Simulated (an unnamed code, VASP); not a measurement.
## Cross-check of MgS between VASP and the unnamed code

Wanted: the spread between two codes on one cell, functional and k mesh. The cell is generated by rule, not measured, and may not be a known phase. The structure shown is the end of the unnamed-code relaxation below.

Main program and level: unnamed code; plane waves, with VASP 6.6.1 beside it; r2SCAN.

The structure was built from a prototype and need not be the compound's stable phase.

## Step 1: Starting point

The structure is tetragonal, space group I-4m2 (No. 119). The conventional cell has a = 4.200 Å, b = 4.200 Å, c = 5.225 Å, α = 90.00°, β = 90.00°, γ = 90.00°. Mg has 4 S at 2.47 Å nearest. Nearest to S lie 4 Mg at 2.47 Å. Farther neighbours and most contacts between anions are not listed.

Structure file:

```cif
data_structure
_symmetry_space_group_name_H-M 'I-4m2'
_symmetry_Int_Tables_number 119
_cell_length_a 4.2000
_cell_length_b 4.2000
_cell_length_c 5.2255
_cell_angle_alpha 90.000
_cell_angle_beta 90.000
_cell_angle_gamma 90.000
_cell_volume 92.18
loop_
_atom_site_label
_atom_site_type_symbol
_atom_site_symmetry_multiplicity
_atom_site_Wyckoff_symbol
_atom_site_fract_x
_atom_site_fract_y
_atom_site_fract_z
_atom_site_occupancy
Mg1 Mg 2 a 0.00000 0.00000 0.00000 1
S1 S 2 d 0.00000 0.50000 0.75000 1
```

## Step 2: unnamed code: relaxation, r2SCAN

The unnamed code runs on its default PAW (the set named soft_2) files.

This run makes the geometry at which the two programs are then compared.

input.yaml

```yaml
crystal:
  lattice:
    - [4.2, 0.0, 0.0]
    - [0.0, 4.2, 0.0]
    - [0.0, 0.0, 5.5322121266]
  atoms:
    - { symbol: Mg, position: [0.0, 0.0, 0.0] }
    - { symbol: S, position: [0.5, 0.0, 0.25] }
    - { symbol: Mg, position: [0.5, 0.5, 0.5] }
    - { symbol: S, position: [0.0, 0.5, 0.75] }
kpoints:
  mp_grid: { grid: [6, 6, 4] }
scf:
  occupations: { method: fixed }
  max_iter: 120
hamiltonian:
  xc: r2scan
output: {}
relax:
  f_tol: 0.01
  max_steps: 40
  cell: { fix: [a, b, angles] }
```

On the command line:

```bash
$ dft run input.yaml --threads 4 --pin off --max-ram 10240MiB --backend cpu --events-out ev --progress --plain --runs-dir out
```

Numbers of over 12 decimals in the logs are rounded to 6 here.

The program printed:

```text
Engine: dft, aarch64-unknown-linux-gnu
Pseudopotentials: kind: paw
Pseudopotential: Mg, paw, valence charge 10, recommended cutoff 500 eV (meta_gga), Mg.paw
Pseudopotential: S, paw, valence charge 6, recommended cutoff 500 eV (meta_gga), S.paw
Functional definition: r2SCAN
  parameter k0 = 0.174
  parameter k1 = 0.065
  parameter a1 = 4.9479
  exchange = r2scan_x(k0 = k0, k1 = k1, a1 = a1)
  correlation = r2scan_c
Crystal: 4 atoms, lattice volume = 97.588 Å³
Basis set: ecut = 500 eV, 2493 PW (Γ), exchange–correlation on 128×128×180 points (64 copies of the dense FFT grid, shifted against one another)
Bands: 20, of which v1, the nominal top of the filled ones, is band 16 counted from 1 (15 counted from 0)
Symmetry: 16 space group operations
Space group: I-4m2 (ITA 119), of the structure as read, at distance tolerance 4.6e-5 Å
k-points: 30 of 144 (time reversal used)
Non-local potential: Mg, projectors of the file, l = 0: 3, l = 1: 2, l = 2: 1
Non-local potential: S, projectors of the file, l = 0: 2, l = 1: 2, l = 2: 2
PAW form: soft (Blöchl's): semilocal exchange-correlation on the pseudo side does not see the compensation charge
PAW frozen core: Mg, regenerated for the run's functional (the file was generated under x = pbe(κ = 0.804, μ = 0.219515), c = pbe(β = 0.066725))
PAW frozen core: S, regenerated for the run's functional (the file was generated under x = pbe(κ = 0.804, μ = 0.219515), c = pbe(β = 0.066725))
PAW one-centre angular grid: Mg, 302 points (default); XC on 224 Gauss nodes
PAW one-centre angular grid: S, 302 points (default); XC on 160 Gauss nodes
Initial density: superposition of atomic densities (neutral atoms: chi_scale 0, normalization atom), corrected by the library's trained network
Initial wavefunctions: pseudopotential atomic-orbital guess
Functional: x = r2scan, c = r2scan; τ floored in thin density (d = 2e-4 eV/Å³)
SCF iter   1: F=—  HF=-5670.872301 eV  |F-HF|=—  |Δ(HF+E_count)|=         —  Δρ=5.95e-3  dr2=1.37e-2  dr2_τ=1.05e-2  ethr=1.77e-3  ⟨swp⟩=4.9  Hψ=2613  notcnv=0  defer=60
preconditioner: auto → Resta (q_TF=auto, 2.266 Å⁻¹)  ε∞=3.2  [insulator: Δε(μ)=3.610 eV  Ē_g=10.214 eV  n_scr=18 (ndim 8)  ℏωp=15.0 eV  f_vac=0.029  ε∞_Penn≈3.2]
SCF iter   2: F=—  HF=-5670.916781 eV  |F-HF|=—  |Δ(HF+E_count)|=   4.45e-2  Δρ=2.77e-3  dr2=4.76e-3  dr2_τ=1.22e-4  ethr=4.27e-5  ⟨swp⟩=3.0  Hψ=1438  notcnv=0  defer=60
SCF iter   3: F=—  HF=-5670.917054 eV  |F-HF|=—  |Δ(HF+E_count)|=   2.73e-4  Δρ=7.51e-4  dr2=5.58e-4  dr2_τ=1.35e-5  ethr=1.49e-5  ⟨swp⟩=3.0  Hψ=918  notcnv=0  defer=60
SCF iter   4: F=—  HF=-5670.917064 eV  |F-HF|=—  |Δ(HF+E_count)|=   9.96e-6  Δρ=9.30e-5  dr2=1.58e-5  dr2_τ=8.09e-7  ethr=1.74e-6  ⟨swp⟩=2.0  Hψ=660  notcnv=0  defer=60
SCF iter   5: F=—  HF=-5670.917065 eV  |F-HF|=—  |Δ(HF+E_count)|=   9.57e-7  Δρ=3.02e-5  dr2=1.12e-6  dr2_τ=8.10e-8  ethr=4.95e-8  ⟨swp⟩=2.0  Hψ=832  notcnv=0
SCF iter   6: F=-5670.917065 eV  HF=-5670.917065 eV  |F-HF|=2.72e-8  |Δ(HF+E_count)|=   2.42e-7  Δρ=5.60e-6  dr2=3.06e-8  dr2_τ=1.53e-9  ethr=3.13e-10  ⟨swp⟩=3.0  Hψ=2460  notcnv=0
SCF 1 converged in 6 iterations: F = -5670.917065 eV  dr2 = 3.06e-8
  greatest PAW one-centre occupation: 1.000 electrons in one spin orbital (limit 2), on the Mg atom at site 2 (counted from 0), in its partial waves of l = 0
relax step   1: F+E_penalty+E_count = -5670.91706521 eV  Δ(F+E_penalty+E_count) = +0.000e0 eV  max|allowed force component| = 2.949e-17 eV/Å  Δτ_max = 0.0000 Å  P = -3.874 GPa  Ω = 97.588 Å³  fix = [a, b, alpha, beta, gamma]  reactions: a -4.400, b -4.400 GPa  (6 SCF iters, dr2 threshold 1.00e-7 eV, accepted)
[...]
relax step   2: F+E_penalty+E_count = -5670.95725420 eV  Δ(F+E_penalty+E_count) = -4.019e-2 eV  max|allowed force component| = 1.033e-16 eV/Å  Δτ_max = 0.0000 Å  P = -2.456 GPa  Ω = 94.389 Å³  energy of the carried Pulay correction = +4.479e-4 eV  fix = [a, b, alpha, beta, gamma]  reactions: a -3.107, b -3.107 GPa  (5 SCF iters, dr2 threshold 4.00e-7 eV, accepted)
[...]
relax step   3: F+E_penalty+E_count = -5670.96545070 eV  Δ(F+E_penalty+E_count) = -8.197e-3 eV  max|allowed force component| = 2.689e-17 eV/Å  Δτ_max = 0.0000 Å  P = -1.362 GPa  Ω = 92.177 Å³  energy of the carried Pulay correction = +7.730e-4 eV  fix = [a, b, alpha, beta, gamma]  reactions: a -2.051, b -2.051 GPa  (5 SCF iters, dr2 threshold 4.00e-7 eV, accepted)
[...]
relax step   4: F+E_penalty+E_count = -5670.96470870 eV  Δ(F+E_penalty+E_count) = +7.420e-4 eV  max|allowed force component| = 2.602e-17 eV/Å  Δτ_max = 0.0000 Å  P = -1.363 GPa  Ω = 92.177 Å³  fix = [a, b, alpha, beta, gamma]  reactions: a -2.050, b -2.050 GPa  stress off target by 1.22e-2 GPa on what of the cell is left free  SCF on the basis re-selected at this cell (its energy is not comparable with the rows above)  (5 SCF iters)
basis re-selected at this cell: Δ(F+E_penalty+E_count) = +7.420e-4 eV, ΔP = -0.001 GPa vs the last step (what re-selecting the basis moved, of the pressure what is left beyond the Pulay correction that the steps carried, after the strain that the cell walked since its last selection, with what the two solves' SCF thresholds leave and, on support functions, any second-order correction that the steps lacked; it is no measure of the basis error at this ecutwfc). The dense FFT grid was sized anew with the basis: this SCF ran on 32×32×40 points, the steps before it on 32×32×45, so part of this shift can come from that change (see relax.cell in the input reference). [rest of the remark cut]
SCF converged after 5 iterations
Free energy (F): -5670.964709 eV
Harris-Foulkes:  -5670.964709 eV  (|F-HF|=2.73e-12)
Internal energy: -5670.964709 eV  (E = F + TS)
E sigma→0 (E₀):  -5670.964709 eV
Fermi energy:    2.924182 eV
--- Per-component energies (eV) ---
  E_band       = -779.828801
  E_kinetic    = 365.892259
  E_local      = -3775.214679  (includes V_loc(G=0)·N_el)
  E_nonlocal   = 247.355305
  E_hartree    = 1367.677603
  E_xc         = -239.434361
  E_vxc        = -270.091888  (∫ρ·V_xc dr)
  E_paw        = -1811.843325  (= ΣΔE_a)
  E_vpaw       = -97.352405  (= ΣTr[D̂ρ^β])
  E_aug_tail   = -0.000000  (compensation charges beyond the density's cutoff)
  E_vtau       = 14.227390  (kinetic-family band-sum trace: ∫τ·v_τ [+ j·A + Jᵃ·Aᵃ] dr)
  E_ewald      = -1825.125561
  E_core_change = -0.271950  (= ΣΔE_core)
  E_smearing   = -0.000000  (= −TS)
  E_closure    = -0.000000  (closes the sum)
  Σ components = -5670.964709   (vs F -5670.964709, Δ=0.00e0)
--- Forces (eV/Å), atoms counted from 1 ---
  atom   1  Mg     0.00000000    -0.00000000    -0.00000000
  atom   2  S     -0.00000000     0.00000000     0.00000000
  atom   3  Mg     0.00000000    -0.00000000    -0.00000000
  atom   4  S     -0.00000000     0.00000000     0.00000000
  max |Σ_I F_I| component: 6.25e-17 eV/Å
--- Stress (GPa, compression-positive) ---
       -2.050134       0.000000      -0.000000
        0.000000      -2.050134      -0.000000
       -0.000000      -0.000000       0.012242
  P = ⅓ Tr σ = -1.3627 GPa (-13.627 kbar)
--- Relaxed structure (3 steps of the walk, 3 accepted, 1 SCFs on fresh bases) ---
  F+E_penalty+E_count = -5670.96470870 eV   max|allowed force component| = 2.602e-17 eV/Å   (the final SCF, on the basis selected at the relaxed cell)
  cell:  # Å, volume = 92.1769 Å³
    - [4.2, 0.0, 0]
    - [0.0, 4.2, 0]
    - [0, 0, 5.225450]
  atoms:
    - { symbol: Mg, position: [0, 0, 0] }
    - { symbol: S, position: [0.5, 0, 0.250000] }
    - { symbol: Mg, position: [0.5, 0.5, 0.500000] }
    - { symbol: S, position: [0, 0.5, 0.750000] }
```

Elapsed: 8.6 s, on 4 threads of Arm Neoverse V2, shared host; peak memory 0.51 GiB.

The column dr2 measures how far the density is from self-consistency, as an energy; F and HF (Harris–Foulkes) agree once it is small.

## Step 3: VASP: single point, r2SCAN

The same cell, functional and mesh now go to VASP, with its own data sets.

Lines of VASP's logs that name or quote its potential files are left out.

INCAR

```
SYSTEM = MgS
  ALGO = Normal
  EDIFF = 1E-6
  ENCUT = 520
  ISIF = 2
  ISMEAR = 0
  LASPH = .TRUE.
  LCHARG = .FALSE.
  LMIXTAU = .TRUE.
  LREAL = .FALSE.
  LWAVE = .FALSE.
  METAGGA = R2SCAN
  NBANDS = 16
  NELM = 80
  PREC = Accurate
  SIGMA = 0.01
```

POSCAR

```
MgS
1.0
    4.2000000000      0.0000000000      0.0000000000
    0.0000000000      4.2000000000      0.0000000000
    0.0000000000      0.0000000000      5.2254502682
Mg S
2 2
Direct
    0.0000000000      0.0000000000      0.0000000000
    0.5000000000      0.5000000000      0.5000000000
    0.5000000000      0.0000000000      0.2500000000
    0.0000000000      0.5000000000      0.7500000000
```

KPOINTS

```
k-points
0
G
  6 6 4
  0 0 0
```

Potentials, in the order of the species: Mg and S (PBE family, release 64).

On the command line:

```bash
$ mpirun -np 1 vasp_std > vasp.out
```

The program printed:

```text
[banner, memory and clock lines left out]
POSCAR found type information on POSCAR MgS
 POSCAR found :  2 types and       4 ions
|                                                                             |
|                                                                             |
|     You enforced a specific xc type in the INCAR file but a different       |
|     [... a line on the potential file left out ...]
|     I HOPE YOU KNOW WHAT YOU ARE DOING!                                     |
|                                                                             |

 LDA part: xc-table for (None), standard interpolation
 POSCAR, INCAR and KPOINTS ok, starting setup
 FFT: planning ... GRIDC
 FFT: planning ... GRID_SOFT
 FFT: planning ... GRID
 WAVECAR not read
 entering main loop
N       E                     dE             d eps       ncg     rms          rms(c)
DAV:   1     0.487228407134E+02    0.48723E+02   -0.61423E+03   960   0.822E+02
DAV:   2    -0.280813132814E+02   -0.76804E+02   -0.70113E+02  1360   0.140E+02
DAV:   3    -0.343623983422E+02   -0.62811E+01   -0.62555E+01  1312   0.442E+01
DAV:   4    -0.344374573021E+02   -0.75059E-01   -0.75050E-01  1128   0.591E+00
DAV:   5    -0.344388186323E+02   -0.13613E-02   -0.13613E-02  1344   0.809E-01    0.591E+00
DAV:   6    -0.315845674575E+02    0.28543E+01   -0.25525E+00  1000   0.832E+00    0.604E+00
DAV:   7    -0.302941299651E+02    0.12904E+01   -0.19392E-01  1032   0.345E+00    0.372E+00
DAV:   8    -0.321824264295E+02   -0.18883E+01   -0.14319E+00   984   0.641E+00    0.138E+00
DAV:   9    -0.306828629608E+02    0.14996E+01   -0.42674E-01   976   0.427E+00    0.798E-01
DAV:  10    -0.308628763016E+02   -0.18001E+00   -0.11143E-01   984   0.282E+00    0.352E-01
DAV:  11    -0.308365775501E+02    0.26299E-01   -0.10721E-02  1120   0.937E-01    0.603E-01
DAV:  12    -0.308507497248E+02   -0.14172E-01   -0.68969E-04  1080   0.255E-01    0.461E-01
DAV:  13    -0.308337545728E+02    0.16995E-01   -0.53891E-03  1008   0.659E-01    0.659E-02
DAV:  14    -0.308353196774E+02   -0.15651E-02   -0.10135E-03  1040   0.329E-01    0.185E-01
DAV:  15    -0.308353122932E+02    0.73841E-05   -0.75977E-05  1272   0.695E-02    0.925E-02
DAV:  16    -0.308353177942E+02   -0.55009E-05   -0.82675E-05  1064   0.676E-02    0.170E-02
DAV:  17    -0.308353168652E+02    0.92897E-06   -0.23558E-05  1040   0.535E-02    0.162E-02
DAV:  18    -0.308353236326E+02   -0.67674E-05   -0.12448E-05  1016   0.341E-02    0.788E-03
DAV:  19    -0.308353236535E+02   -0.20854E-07   -0.49069E-06  1024   0.182E-02
   1 F= -.30835324E+02 E0= -.30835324E+02  d E =-.828263E-28
```

Hardware: 1 MPI rank of an x86-64 processor (model not recorded), shared host.

Parts of OUTCAR (step 3):

```text
 ion  position               nearest neighbor table
   1  0.000  0.000  0.000-   3 2.47   4 2.47   4 2.47   3 2.47
   2  0.500  0.500  0.500-   3 2.47   4 2.47   3 2.47   4 2.47
   3  0.500  0.000  0.250-   1 2.47   2 2.47   2 2.47   1 2.47
   4  0.000  0.500  0.750-   1 2.47   2 2.47   1 2.47   2 2.47

   2 primitive cells build up your supercell.

   2 primitive cells build up your supercell.

----------------------------------------------------------------------------------------

  volume of cell :      46.0885

  direct lattice vectors                    reciprocal lattice vectors
    -2.100000000 -2.100000000 -2.612725134    -0.000000000 -0.238095238 -0.191371068
     2.100000000  2.100000000 -2.612725134     0.238095238  0.000000000 -0.191371068
     2.100000000 -2.100000000  2.612725134     0.238095238 -0.238095238  0.000000000

 Following reciprocal coordinates:
            Coordinates               Weight
  0.000000  0.000000  0.000000      1.000000
  0.166667  0.000000  0.000000      4.000000
  0.333333  0.000000  0.000000      4.000000
  0.500000  0.000000  0.000000      2.000000
  0.166667  0.166667  0.000000      4.000000
  0.333333  0.166667  0.000000      8.000000
  0.500000  0.166667  0.000000      4.000000
  0.333333  0.333333  0.000000      4.000000
  0.500000  0.333333  0.000000      4.000000
  0.500000  0.500000  0.000000      1.000000
  0.000000  0.000000  0.250000      2.000000
  0.166667  0.000000  0.250000      8.000000
[...]
13       9.2753      0.00000
     14       9.8927      0.00000
     15      10.6082      0.00000
     16      10.8887      0.00000

 k-point    13 :       0.3333    0.0000    0.2500
  band No.  band energies     occupation
      1     -10.5546      2.00000
      2     -10.1739      2.00000
      3      -2.0386      2.00000
      4      -1.5386      2.00000
      5      -0.2749      2.00000
      6      -0.2166      2.00000
      7       0.2793      2.00000
      8       0.6153      2.00000
      9       6.3872      0.00000
     10       6.5400      0.00000
     11       8.1192      0.00000
     12       8.7641      0.00000
     13       8.9025      0.00000
     14       9.5475      0.00000
     15      10.1346      0.00000
     16      10.1490      0.00000

 k-point    14 :       0.5000    0.0000    0.2500
  band No.  band energies     occupation
      1     -10.3211      2.00000
      2     -10.3211      2.00000
      3      -2.0692      2.00000
      4      -2.0692      2.00000
      5       0.0683      2.00000
      6       0.0683      2.00000
      7       0.2019      2.00000
      8       0.2019      2.00000
      9       6.7510      0.00000
     10       6.7510      0.00000
     11       8.2630      0.00000
     12       8.2630      0.00000
     13       8.7967      0.00000
     14       8.7967      0.00000
     15      10.5898      0.00000
     16      10.5898      0.00000

 k-point    15 :       0.1667    0.1667    0.2500
  band No.  band energies     occupation
      1     -10.6868      2.00000
      2     -10.1272      2.00000
      3      -1.6335      2.00000
      4      -0.9759      2.00000
      5      -0.8854      2.00000
      6      -0.1659      2.00000
      7       0.1356      2.00000
      8       0.7012      2.00000
      9       6.4389      0.00000
     10       6.4553      0.00000
     11       7.6218      0.00000
     12       8.5480      0.00000
     13       8.9276      0.00000
     14       9.0949      0.00000
     15      10.0592      0.00000
     16      11.1261      0.00000

 [... further k-points ...]

------------------------ aborting loop because EDIFF is reached ----------------------------------------

  FORCE on cell =-STRESS in cart. coord.  units (eV):
  Direction    XX          YY          ZZ          XY          YZ          ZX
  --------------------------------------------------------------------------------------
  augment   -31.28466   -31.28466   -31.40212     0.00000     0.00000    -0.00000
  -------------------------------------------------------------------------------------
  Total       -1.3509637     -1.3509637     -0.1260668      0.0000000      0.0000000     -0.0000000
  in kB      -23.4818318    -23.4818318     -2.1912358      0.0000000      0.0000000     -0.0000000
  external PRESSURE =     -16.3849664 kB  Pullay stress =       0.0000000 kB

 VOLUME and BASIS-vectors are now :
 -----------------------------------------------------------------------------
  energy-cutoff  :      520.00
  volume of cell :       92.18
      direct lattice vectors                 reciprocal lattice vectors
     4.200000000  0.000000000  0.000000000     0.238095238  0.000000000  0.000000000
     0.000000000  4.200000000  0.000000000     0.000000000  0.238095238  0.000000000
     0.000000000  0.000000000  5.225450268     0.000000000  0.000000000  0.191371068

 POSITION                                       TOTAL-FORCE (eV/Angst)
 -----------------------------------------------------------------------------------
      0.00000      0.00000      0.00000         0.000000     -0.000000      0.000000
      2.10000      2.10000      2.61273        -0.000000     -0.000000     -0.000000
      2.10000      0.00000      1.30636        -0.000000      0.000000      0.000000
      0.00000      2.10000      3.91909        -0.000000      0.000000      0.000000
 -----------------------------------------------------------------------------------
    total drift:                                0.000000      0.000000     -0.000000

  FREE ENERGIE OF THE ION-ELECTRON SYSTEM (eV)
  ---------------------------------------------------
  free  energy   TOTEN  =       -30.8353236535 eV

  energy  without entropy=      -30.8353236535  energy(sigma->0) =      -30.83532365

[... 9 further parts left out ...]
```

The run ends at a pressure of -1.64 GPa.

## Step 4: Comparison

Known differences besides the potentials themselves: VASP keeps PBE cores, the unnamed code makes them for the functional; fixed occupations in the unnamed code, narrow Gaussian smearing in VASP; the data sets hold 32 valence electrons in the unnamed code (on its default PAW (the set named soft_2) files) and 16 in VASP; the cutoff is 500 eV in the unnamed code and 520 eV in VASP; the unnamed code's pressure holds a Pulay correction, VASP's none. Total energies have different zeros and are not compared.

The two programs side by side:

```tsv
quantity	unnamed code	VASP	difference
pressure (GPa)	-1.36	-1.64	+0.28
gap on the k mesh (eV)	3.820	3.807	+0.013
```

A gap on the mesh is an upper bound, since the band edges may lie between its points.

## Step 5: Outcome

```json
{
  "difference in gap on the k mesh (single point, r2SCAN)": "0.013 eV"
}
```

In words: The difference in gap on the k mesh is 0.013 eV (single point, r2SCAN), within the 0.08 eV picked in this series as the mark of a large difference. The data sets hold unlike numbers of valence electrons (32 in the unnamed code and 16 in VASP), so part of the differences may come from the potentials. 1 further pair of this series is not shown here. Such differences can come from data sets, numerical settings and the points named under the comparisons, not from the functional's error against experiment.

[Lines on the potential files, build, host, timing and source positions are cut from VASP's logs without a mark.]

[Logs are printed without paths, hosts, clocks, repeated set-up lines and the standing remarks that a program may print on its own settings, such as how far it seeks lower states.]

[Hosts, paths, dates, database ids (printed as entryN), source tags and the programs' standing remarks are cut or masked in the printed files.]

[VASP runs that did not converge can be left out without a line of their own.]
